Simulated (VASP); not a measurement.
Computed with PBE GGA, VASP's PBE PAW potentials (set 64) (plane waves; VASP 6.6.1).

A VASP calculation is set up with these files.

INCAR:
```
# general
SYSTEM  = Sn
PREC    = Accurate
ENCUT   = 400
LREAL   = .FALSE.
LASPH   = .TRUE.

# electronic loop
EDIFF   = 1E-6
NELM    = 100
ALGO    = Normal
LMAXMIX = 4

# smearing
ISMEAR  = 0
SIGMA   = 0.05

# functional
GGA     = PE

# ions
ISIF    = 2

# output
LWAVE   = .FALSE.
LCHARG  = .FALSE.
```

**KPOINTS**
```
Automatic mesh
0
Gamma
7 7 7
0 0 0
```

### POSCAR
```
Sn
1
    0.0000000000     3.1572570000     3.3144260000
    3.2057970000     0.0000000000     3.3144260000
    3.2057970000     3.1572570000     0.0000000000
Sn
2
Direct
  0.0000000000   0.0000000000   0.0000000000
  0.2450510000   0.2549490000   0.2549490000
```

POTCAR, in this order: Sn_d (PBE.64 set). Program: vasp_std.

Unless said otherwise, spin-orbit coupling is left out, though it shifts the bands of the heavy elements here.

**Question.** Estimate the energy per atom (σ→0), pressure, largest force, band gap (on the k-mesh).

**Answer.** 
```yaml
energy per atom (σ→0): -3.793 eV/atom
band gap (on the k-mesh): none (metal, semimetal or under 0.01 eV)
pressure: 4.13 GPa
largest_force: 0.263 eV/Å
```

### OSZICAR
```
...
DAV:   6    -0.760556045720E+01    0.46305E-01   -0.30838E-02  4296   0.241E+00    0.196E+00
DAV:   7    -0.758308670908E+01    0.22474E-01   -0.55340E-02  3774   0.262E+00    0.174E-01
DAV:   8    -0.758498338759E+01   -0.18967E-02   -0.57465E-03  3854   0.960E-01    0.610E-02
DAV:   9    -0.758538910097E+01   -0.40571E-03   -0.59312E-04  4286   0.167E-01    0.178E-02
DAV:  10    -0.758539898593E+01   -0.98850E-05   -0.35598E-05  4226   0.595E-02    0.591E-03
DAV:  11    -0.758540300778E+01   -0.40219E-05   -0.83101E-06  2910   0.217E-02    0.189E-03
DAV:  12    -0.758540309327E+01   -0.85490E-07   -0.32718E-07  2486   0.811E-03
   1 F= -.75854031E+01 E0= -.75852686E+01  d E =-.269022E-03
```

The compound is Sn in the diamond structure, grey tin, stable below 13 °C. The cell was not relaxed at this level: it is strained from cubic to face-centred orthorhombic, and atoms are displaced from their ideal sites.
